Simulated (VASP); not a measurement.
VASP runs on Rb$_{3}$Sb (space group P6_3/mmc) share one base input (PBEsol GGA, plane waves, VASP's PBE PAW potentials (set 64)) and change the settings named in each case.

INCAR:
```
# general
SYSTEM  = Rb3Sb
PREC    = Accurate
ENCUT   = 300
LREAL   = .FALSE.
LASPH   = .TRUE.

# electronic loop
EDIFF   = 1E-6
NELM    = 100
ALGO    = Normal
LMAXMIX = 4

# smearing
ISMEAR  = -1
SIGMA   = 0.136

# functional
GGA     = PS

# ions
ISIF    = 2

# output
LWAVE   = .FALSE.
LCHARG  = .FALSE.
```

### KPOINTS
```
Automatic mesh
0
Gamma
3 3 2
0 0 0
```

POSCAR:
```
Rb3Sb
6.375210
  1.0000000000   0.0000000000   0.0000000000
 -0.5000000000   0.8660254329   0.0000000000
  0.0000000000   0.0000000000   1.7672562943
Rb Sb
6 2
Direct
  0.0000000000   0.0000000000   0.2500000000
  0.0000000000   0.0000000000   0.7500000000
  0.3333330000   0.6666670000   0.5823400000
  0.6666670000   0.3333330000   0.4176600000
  0.6666670000   0.3333330000   0.0823400000
  0.3333330000   0.6666670000   0.9176600000
  0.3333330000   0.6666670000   0.2500000000
  0.6666670000   0.3333330000   0.7500000000
```

POTCAR, in this order: Rb_sv Sb (PBE.64 set). Program: vasp_std.

```tsv
change	E(σ→0) (eV/atom)	pressure (GPa)	−TS (eV)
base run	-2.2678	-0.43	-0.0774
GGA removed, POTCAR Rb_sv Sb (LDA.64 set)	-2.3968	-1.17	-0.0788
GGA_COMPAT = .FALSE., LNONCOLLINEAR = .TRUE., LSORBIT = .TRUE., MAGMOM = 0.0 0.0 0.0 0.0 0.0 0.0 0.0 0.0 0.0 0.0 0.0 0.0 0.0 0.0 0.0 0.0 0.0 0.0 0.0 0.0 0.0 0.0 0.0 0.0, program vasp_ncl	-2.3055	-0.42	-0.0766
KPOINTS 4×4×2 Γ-centred mesh	-2.2691	-0.43	-0.0561
```
 Energies of different potentials or functionals have different zeros. At this cut-off the stress carries a Pulay error, which pulls relaxed volumes low.

The structure comes from a computed database's Rb3Sb entry (P6_3/mmc); how it stands against other phases isn't given here. The cell was not relaxed at this level, and it may have been scaled.
